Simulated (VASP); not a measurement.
The input files of a VASP run:

### INCAR
```
SYSTEM = C
PREC = Accurate
ENCUT = 520
EDIFF = 1E-6
NELM = 100
ALGO = Normal
LREAL = .FALSE.
LASPH = .TRUE.
ISMEAR = 0
SIGMA = 0.05
GGA = PE
LWAVE = .FALSE.
LCHARG = .FALSE.
ISIF = 2
IBRION = 2
NSW = 40
EDIFFG = 0.01
```

### POSCAR
```
C
1
    0.0000000000     1.7835000000     1.7835000000
    1.7835000000     0.0000000000     1.7835000000
    1.7835000000     1.7835000000     0.0000000000
C
2
Direct
 -0.0196243342   0.0196243342   0.0476590973
  0.2500000000   0.2500000000   0.2500000000
```

### KPOINTS
```
Automatic mesh
0
Gamma
10 10 10
0 0 0
```

POTCAR, in this order: C (PBE.64 set). Program: vasp_std.

Output of the run:

**standard output**
```
...
DAV:   2    -0.184207047970E+02   -0.17301E+02   -0.16550E+02 12536   0.109E+02
DAV:   3    -0.185324416762E+02   -0.11174E+00   -0.11174E+00  9024   0.112E+01
DAV:   4    -0.185325861921E+02   -0.14452E-03   -0.14452E-03 11824   0.422E-01
DAV:   5    -0.185325862605E+02   -0.68393E-07   -0.68393E-07  8856   0.504E-03    0.563E+00
DAV:   6    -0.180387729281E+02    0.49381E+00   -0.38379E-01  8784   0.501E+00    0.338E+00
DAV:   7    -0.178734692343E+02    0.16530E+00   -0.42152E-01 10064   0.536E+00    0.781E-01
DAV:   8    -0.178747394028E+02   -0.12702E-02   -0.20882E-03  8608   0.539E-01    0.458E-02
DAV:   9    -0.178747588996E+02   -0.19497E-04   -0.11954E-04 12064   0.100E-01    0.287E-02
DAV:  10    -0.178747727462E+02   -0.13847E-04   -0.13602E-05  8560   0.428E-02    0.526E-03
DAV:  11    -0.178747726136E+02    0.13254E-06   -0.16447E-07  6272   0.469E-03
   1 F= -.17874773E+02 E0= -.17874773E+02  d E =-.178748E+02
 curvature:   0.00 expect dE= 0.000E+00 dE for cont linesearch  0.000E+00
 trial: gam= 0.00000 g(F)=  0.219E+01 g(S)=  0.000E+00 ort = 0.000E+00 (trialstep = 0.100E+01)
 search vector abs. value=  0.219E+01
 bond charge predicted
       N       E                     dE             d eps       ncg     rms          rms(c)
DAV:   1    -0.165869227344E+02    0.12879E+01   -0.23831E+02  8104   0.147E+02    0.299E+00
DAV:   2    -0.166872565343E+02   -0.10033E+00   -0.24346E+00 12656   0.176E+01    0.172E+00
DAV:   3    -0.166353276336E+02    0.51929E-01   -0.12195E-01  8840   0.314E+00    0.413E-01
DAV:   4    -0.166356214942E+02   -0.29386E-03   -0.94918E-03 11632   0.994E-01    0.155E-01
DAV:   5    -0.166357217414E+02   -0.10025E-03   -0.37536E-04  8520   0.207E-01    0.227E-02
DAV:   6    -0.166357246423E+02   -0.29009E-05   -0.93030E-06 11416   0.330E-02    0.158E-02
DAV:   7    -0.166357250980E+02   -0.45572E-06   -0.62906E-07  6072   0.950E-03
   2 F= -.16635725E+02 E0= -.16635662E+02  d E =0.123905E+01
 trial-energy change:    1.239048  1 .order    0.631296   -2.193551    3.456142
 step:   0.2631(harm=  0.3883)  dis= 0.05493  next Energy=   -18.152284 (dE=-0.278E+00)
 bond charge predicted
       N       E                     dE             d eps       ncg     rms          rms(c)
DAV:   1    -0.181937046738E+02   -0.15580E+01   -0.13965E+02  8552   0.111E+02    0.213E+00
DAV:   2    -0.182071451045E+02   -0.13440E-01   -0.96130E-01 10944   0.110E+01    0.129E+00
DAV:   3    -0.181764459156E+02    0.30699E-01   -0.71426E-02  9360   0.263E+00    0.217E-01
DAV:   4    -0.181768637629E+02   -0.41785E-03   -0.50758E-03  9680   0.743E-01    0.851E-02
DAV:   5    -0.181768779171E+02   -0.14154E-04   -0.13358E-04  8728   0.123E-01    0.174E-02
DAV:   6    -0.181768769836E+02    0.93355E-06   -0.99294E-06 10584   0.343E-02
   3 F= -.18176877E+02 E0= -.18176877E+02  d E =-.302104E+00
 curvature:  -0.19 expect dE=-0.110E-01 dE for cont linesearch -0.124E-02
 trial: gam=-0.02823 g(F)=  0.589E-01 g(S)=  0.000E+00 ort = 0.121E+00 (trialstep = 0.853E+00)
 search vector abs. value=  0.539E-01
 bond charge predicted
       N       E                     dE             d eps       ncg     rms          rms(c)
DAV:   1    -0.181543531391E+02    0.22525E-01   -0.47691E+00  8104   0.214E+01    0.384E-01
DAV:   2    -0.181550506034E+02   -0.69746E-03   -0.28354E-02 11560   0.193E+00    0.224E-01
DAV:   3    -0.181543106794E+02    0.73992E-03   -0.25052E-03  8944   0.494E-01    0.228E-02
DAV:   4    -0.181543197260E+02   -0.90466E-05   -0.14273E-04  9048   0.129E-01    0.156E-02
DAV:   5    -0.181543207125E+02   -0.98647E-06   -0.30147E-06 10456   0.192E-02
   4 F= -.18154321E+02 E0= -.18154321E+02  d E =0.225563E-01
 trial-energy change:    0.022556  1 .order    0.022594   -0.047336    0.092523
 step:   0.2886(harm=  0.2886)  dis= 0.00980  next Energy=   -18.184887 (dE=-0.801E-02)
 bond charge predicted
       N       E                     dE             d eps       ncg     rms          rms(c)
DAV:   1    -0.181849548949E+02   -0.30635E-01   -0.20918E+00  8096   0.142E+01    0.254E-01
DAV:   2    -0.181852331373E+02   -0.27824E-03   -0.12195E-02 11520   0.127E+00    0.148E-01
DAV:   3    -0.181849079573E+02    0.32518E-03   -0.11013E-03  8968   0.329E-01    0.150E-02
DAV:   4    -0.181849116921E+02   -0.37348E-05   -0.64792E-05  9000   0.873E-02    0.103E-02
DAV:   5    -0.181849120763E+02   -0.38422E-06   -0.12245E-06  8720   0.124E-02
   5 F= -.18184912E+02 E0= -.18184912E+02  d E =-.803509E-02
 curvature:  -0.14 expect dE=-0.293E-03 dE for cont linesearch -0.169E-07
 trial: gam= 0.00237 g(F)=  0.209E-02 g(S)=  0.000E+00 ort = 0.806E-04 (trialstep = 0.740E+00)
 search vector abs. value=  0.209E-02
 reached required accuracy - stopping structural energy minimisation
```

File OUTCAR:
```
------------------------ aborting loop because EDIFF is reached ----------------------------------------
  FORCE on cell =-STRESS in cart. coord.  units (eV):
  Direction    XX          YY          ZZ          XY          YZ          ZX
  --------------------------------------------------------------------------------------
  Total        0.1676740      0.1677806      0.1678542      0.0046139      0.0099797      0.0064857
  in kB       23.6770112     23.6920643     23.7024662      0.6515184      1.4092163      0.9158338
  external PRESSURE =      23.6905139 kB  Pullay stress =       0.0000000 kB
  volume of cell :       11.35
      direct lattice vectors                 reciprocal lattice vectors
     0.000000000  1.783500000  1.783500000    -0.280347631  0.280347631  0.280347631
     1.783500000  0.000000000  1.783500000     0.280347631 -0.280347631  0.280347631
     1.783500000  1.783500000  0.000000000     0.280347631  0.280347631 -0.280347631
 POSITION                                       TOTAL-FORCE (eV/Angst)
 -----------------------------------------------------------------------------------
      0.06160      1.80950      1.78407        -0.119122     -0.074682     -0.043504
      0.95015      0.91575      0.89118         0.119122      0.074682      0.043504
 -----------------------------------------------------------------------------------
    total drift:                               -0.000004      0.000006     -0.000000
  FREE ENERGIE OF THE ION-ELECTRON SYSTEM (eV)
  ---------------------------------------------------
  free  energy   TOTEN  =       -18.1849120763 eV

  energy  without entropy=      -18.1849120763  energy(sigma->0) =      -18.18491208

 reached required accuracy - stopping structural energy minimisation
```
(Selected blocks of OUTCAR.)

Read input and log: which fault does this run have?
(A) Methfessel-Paxton smearing was used on a material with a gap
(B) the lattice was typed in bohr, and VASP reads ångström
(C) EDIFFG is positive, so the stop tests the energy change and not the forces
(D) POTIM is too large for the ionic optimiser

C, EDIFFG is positive, so the stop tests the energy change and not the forces. The run ends without an error. Against the sound run, the energy per atom (σ→0) hardly moves; the pressure rises by 0.01 GPa; the largest force increases by 0.146 eV/Å; the band gap drops by 0.05 eV.

To mend it, set EDIFFG = -0.01.

The mended run (PBE GGA, plane waves, VASP's PBE PAW potentials (set 64)) converges, and its OSZICAR ends with
```
   9 F= -.18185201E+02 E0= -.18185201E+02  d E =-.167748E-03
```

The compound is C in the diamond structure. In the starting cell atoms are displaced from their ideal sites.
